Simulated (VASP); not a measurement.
# Tl12O (a cell with a defect) in VASP: a series of runs, part 2 of 2

VASP 6.6.1. Earlier steps stand in the parts before.

**3. Single point, PBE+D3(BJ)**

File INCAR:

```
PREC = Accurate ; ENCUT = 520
EDIFF = 1E-6 ; ISMEAR = -1
SIGMA = 0.1 ; LREAL = False
LASPH = True ; NELM = 120
ALGO = Normal ; ISIF = 2
LWAVE = False ; LCHARG = True
GGA = PE ; IVDW = 12
LELF = True ; LVHAR = True
NBANDS = 93 ; GGA_COMPAT = False
```

File KPOINTS:

```
regular mesh
0
Gamma
  2 1 2
```

File POSCAR:

```
Tl12O
1.0
    6.9200000000      0.0000000000      0.0000000000
   -5.1900000000      8.9893440000      0.0000000000
    0.0000000000      0.0000000000      5.5325400000
Tl O
12 1
Direct
   -0.0353404150     -0.0074866420     -0.0446268802
    0.1729541103      0.2624551914      0.5773297617
    0.0097175365      0.3403362915      0.0462355446
    0.1810159195      0.5657476230      0.4346647290
   -0.0131888482      0.6626846186     -0.0401262350
    0.1592464330      0.8705752055      0.5214422309
    0.5356747801     -0.0209692721     -0.0409757544
    0.6160974501      0.1627927466      0.4879856269
    0.4875212028      0.3116467676      0.0527605765
    0.6600756616      0.5680392251      0.4551616437
    0.4548673903      0.6204012217     -0.0653045437
    0.6991013509      0.8935802212      0.4170055707
    0.2054323301      0.0709617965      0.2912044016
```

Potentials or basis: VASP PAW PBE potentials, release 64 (Tl_d, O).

Command:

```
cat potpaw_PBE.64/Tl_d/POTCAR potpaw_PBE.64/O/POTCAR > POTCAR
mpirun -np 1 vasp_std > vasp.out
```

OUTCAR:

```text
PREC = Accurate
   ENCUT = 520
   EDIFF = 1E-6
   ISMEAR = -1
   LREAL = False
   LASPH = True
   NELM = 120
   ISIF = 2
   GGA = PE
   IVDW = 12
 IVDW          = 12

 ion  position               nearest neighbor table
   1  0.965  0.993  0.955-  13 2.35   7 2.90  12 3.01   2 3.20   6 3.30  12 3.38   3 3.50   5 3.50
                             9 3.52  11 3.71   6 3.86   7 4.02
   2  0.173  0.262  0.577-  13 2.64   3 3.09   1 3.20   4 3.22   9 3.29  10 3.34   3 3.39   8 3.49
                             9 3.51  12 3.69   8 3.73  11 3.78   6 4.03
   3  0.010  0.340  0.046-   4 2.95  11 3.06   2 3.09   2 3.39   8 3.43   5 3.46   9 3.47   9 3.47
                             1 3.50   7 3.57   8 3.92   4 3.94
[... 617 lines left out ...]
     6.920000000  0.000000000  0.000000000     0.144508671  0.083432117  0.000000000
    -5.190000000  8.989344000  0.000000000     0.000000000  0.111242823  0.000000000
     0.000000000  0.000000000  5.532540000     0.000000000  0.000000000  0.180748806

 POSITION                                       TOTAL-FORCE (eV/Angst)
 -----------------------------------------------------------------------------------
      1.52430      8.92204      5.28564         1.305599     -0.082516     -0.232507
     -0.16530      2.35930      3.19410         0.366560     -0.408964     -0.769016
     -1.69910      3.05940      0.25580        -0.746260     -0.932153     -0.173923
     -1.68360      5.08570      2.40480        -0.469490      0.402990      0.747003
      3.38940      5.95710      5.31054        -0.338709     -0.035935      0.386323
     -3.41630      7.82590      2.88490        -0.057472     -0.138142     -0.565414
     -1.37430      8.80084      5.30584        -1.175483      0.085635      0.013018
      3.41850      1.46340      2.69980        -0.113798      0.649454      0.039843
      1.75620      2.80150      0.29190         0.346344     -0.429729     -0.136344
      1.61960      5.10630      2.51820         0.635128     -0.165642     -0.047678
     -0.07220      5.57700      5.17124         0.356597      0.679930      0.113917
      0.20010      8.03270      2.30710        -0.048639     -0.001910      0.624342
      1.05330      0.63790      1.61110        -0.060378      0.376982      0.000436
 -----------------------------------------------------------------------------------
    total drift:                               -0.000152      0.000333      0.000326

  FREE ENERGIE OF THE ION-ELECTRON SYSTEM (eV)
  ---------------------------------------------------
  free  energy   TOTEN  =       -35.5592167685 eV

  energy  without entropy=      -35.4296109367  energy(sigma->0) =      -35.49441385
```

Run time: 4.6 min. Hardware: 1 thread of Intel Xeon Platinum 8259CL at 2.50GHz (Skylake/Cascade Lake), shared host; peak memory 0.46 GiB.

Results:

- Free energy: -35.5592 eV
- Pressure: 3.8 GPa
- Largest force: 1.329 eV/Å
- Band gap on the k mesh: zero (band 81 reaches 7.19 eV, above the bottom of band 82 at 6.42 eV)
- Dispersion energy per atom: -0.331 eV

Forces on the atoms (eV/Å):
```
Tl   1.306 -0.083 -0.233
Tl   0.367 -0.409 -0.769
Tl  -0.746 -0.932 -0.174
Tl  -0.469  0.403  0.747
Tl  -0.339 -0.036  0.386
Tl  -0.057 -0.138 -0.565
Tl  -1.175  0.086  0.013
Tl  -0.114  0.649  0.040
Tl   0.346 -0.430 -0.136
Tl   0.635 -0.166 -0.048
Tl   0.357  0.680  0.114
Tl  -0.049 -0.002  0.624
O   -0.060  0.377  0.000
```

Caveat: the k points lie up to 0.70 Å⁻¹ apart; spin-orbit coupling is left out, which moves the levels of the heavy elements.

**4. Single point, PBE+D3(BJ)**

File INCAR:

```
ALGO = Normal
EDIFF = 1E-6
ENCUT = 520
GGA = PE
GGA_COMPAT = False
ISIF = 2
ISMEAR = -1
IVDW = 12
LASPH = True
LCHARG = False
LREAL = False
LWAVE = False
NBANDS = 93
NELM = 120
PREC = Accurate
SIGMA = 0.1
```

File KPOINTS:

```
k-points
0
Gamma
  2 1 2
```

File POSCAR:

```
Tl12O
1.0
    6.9200000000      0.0000000000      0.0000000000
   -5.1900000000      8.9893440000      0.0000000000
    0.0000000000      0.0000000000      5.5325400000
Tl O
12 1
Direct
   -0.0402069753      0.0026142063     -0.0561225043
    0.2090279886      0.2635787439      0.5765706168
   -0.0066680584      0.3303578103      0.0792222017
    0.2079782451      0.5803871784      0.4217773392
   -0.0488183007      0.6621729016     -0.0337819519
    0.1146659527      0.8443330236      0.4786047638
    0.5161616525     -0.0019578737     -0.0140441822
    0.6294470562      0.1624033967      0.5296663016
    0.4783794389      0.2997660341      0.0578215431
    0.6970991584      0.5737237333      0.4250850423
    0.5002390312      0.6450971283     -0.1226742147
    0.7151355451      0.8933021141      0.4156861044
    0.2822282131      0.0510827041      0.1847614297
```

Command:

```
cat potpaw_PBE.64/Tl_d/POTCAR potpaw_PBE.64/O/POTCAR > POTCAR
mpirun -np 1 vasp_std > vasp.out
```

Wall time 4.5 min (1 thread of Intel Xeon Platinum 8259CL at 2.50GHz (Skylake/Cascade Lake), shared host); peak memory 0.45 GiB.

Results (log left out):

```
Free energy                : -35.2977 eV
Pressure                   : 4.9 GPa
Largest force              : 1.663 eV/Å
Band gap on the k mesh     : zero (band 81 reaches 7.19 eV, above the bottom of band 82 at 6.60 eV)
Dispersion energy per atom : -0.331 eV
```

Forces on the atoms (eV/Å):
```
Tl   0.561 -0.079 -0.314
Tl  -0.095  0.076 -0.402
Tl  -0.100 -0.337 -0.408
Tl  -0.139 -0.130  0.186
Tl   0.894 -0.009 -0.392
Tl   0.936  1.350  0.260
Tl   0.034 -0.973 -0.198
Tl  -0.122  0.648 -0.277
Tl   0.206  0.562 -0.180
Tl  -0.224 -1.496  0.095
Tl  -0.752  0.197  0.772
Tl  -0.562  0.384  0.311
O   -0.638 -0.194  0.546
```

Stress tensor (GPa, compression positive):
```
 2.53 -2.43 -0.46
-2.43  5.27  0.06
-0.46  0.06  6.92
```

Levels at points of the mesh, in eV from the Fermi level:
| k point | band 79 | band 80 | band 81 | band 82 | band 83 | band 84 |
| --- | --- | --- | --- | --- | --- | --- |
| (0.00, 0.00, 0.00) | -0.95 | -0.56 | -0.39 | -0.08 | 0.11 | 0.71 |
| (0.50, 0.00, 0.00) | -0.93 | -0.61 | -0.23 | 0.35 | 0.69 | 1.12 |
| (0.00, 0.00, 0.50) | -0.92 | -0.87 | -0.35 | -0.10 | 0.64 | 0.70 |
| (0.50, 0.00, 0.50) | -0.91 | 0.02 | 0.50 | 0.99 | 1.06 | 1.34 |

Caveat: the k points lie up to 0.70 Å⁻¹ apart; spin-orbit coupling is left out, which moves the levels of the heavy elements.
